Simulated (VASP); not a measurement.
A convergence study with VASP on MnCo (space group Pm-3m): one setting is varied, all else stays as given below, so the limit is that of these other settings.

```xyz
2
Lattice="2.8536 0.0000 0.0000 0.0000 2.8536 0.0000 0.0000 0.0000 2.8536" Properties=species:S:1:pos:R:3 pbc="T T T"
Mn     0.0000     0.0000     0.0000
Co     1.4268     1.4268     1.4268
```

Method: PBEsol GGA, VASP's PBE PAW potentials (set 64) (plane waves; VASP). The tightest run used: 550 eV cut-off, 22×22×22 Γ-centred mesh, first-order Methfessel-Paxton smearing of 0.10 eV, potentials Mn_pv Co.

Other spin orders were not tried in this run.

The settings run are 1×1×1 mesh; 2×2×2 mesh; 3×3×3 mesh; 4×4×4 mesh; 5×5×5 mesh; 6×6×6 mesh; 8×8×8 mesh; 9×9×9 mesh; 10×10×10 mesh; 11×11×11 mesh; 12×12×12 mesh; 13×13×13 mesh; 15×15×15 mesh; 16×16×16 mesh; 17×17×17 mesh; 18×18×18 mesh; 19×19×19 mesh; 21×21×21 mesh; 22×22×22 mesh. From which on does the energy per atom stay within 0.005 eV/atom of the tightest run?

From 6×6×6 mesh on: it is off by 0.0016 there and by no more than 0.005 in any finer run, while 5×5×5 mesh is off by 0.0201.
| setting | E (eV/atom) | pressure (GPa) | moment (μB) | irreducible k-points | difference judged (eV/atom) |
|---|---|---|---|---|---|
| 1×1×1 mesh | -11.5548 | -30.33 | 4.000 | 1 | 2.8809 |
| 2×2×2 mesh | -7.7645 | 1.66 | 4.750 | 4 | 0.9095 |
| 3×3×3 mesh | -8.7928 | -9.93 | 3.999 | 4 | 0.1189 |
| 4×4×4 mesh | -8.6299 | -8.46 | 4.094 | 10 | 0.0441 |
| 5×5×5 mesh | -8.6941 | -9.54 | 4.000 | 10 | 0.0201 |
| 6×6×6 mesh | -8.6756 | -9.33 | 4.027 | 20 | 0.0016 |
| 8×8×8 mesh | -8.6711 | -9.17 | 4.026 | 35 | 0.0028 |
| 9×9×9 mesh | -8.6733 | -9.44 | 4.031 | 35 | 0.0006 |
| 10×10×10 mesh | -8.6766 | -9.21 | 4.049 | 56 | 0.0027 |
| 11×11×11 mesh | -8.6723 | -9.20 | 4.060 | 56 | 0.0017 |
| 12×12×12 mesh | -8.6757 | -9.37 | 4.034 | 84 | 0.0017 |
| 13×13×13 mesh | -8.6738 | -9.27 | 4.048 | 84 | 0.0002 |
| 15×15×15 mesh | -8.6730 | -9.36 | 4.033 | 120 | 0.0010 |
| 16×16×16 mesh | -8.6744 | -9.43 | 4.029 | 165 | 0.0005 |
| 17×17×17 mesh | -8.6745 | -9.37 | 4.037 | 165 | 0.0005 |
| 18×18×18 mesh | -8.6742 | -9.37 | 4.041 | 220 | 0.0003 |
| 19×19×19 mesh | -8.6742 | -9.36 | 4.036 | 220 | 0.0003 |
| 21×21×21 mesh | -8.6742 | -9.39 | 4.032 | 286 | 0.0003 |
| 22×22×22 mesh | -8.6739 | -9.33 | 4.042 | 364 | 0.0000 |

Left out are rungs that failed or repeat a setting and relaxations that didn't move; long series are thinned to 24 rows.

The structure comes from a computed database's MnCo entry (Pm-3m); how it stands against other phases isn't given here. The cell was not relaxed at this level.
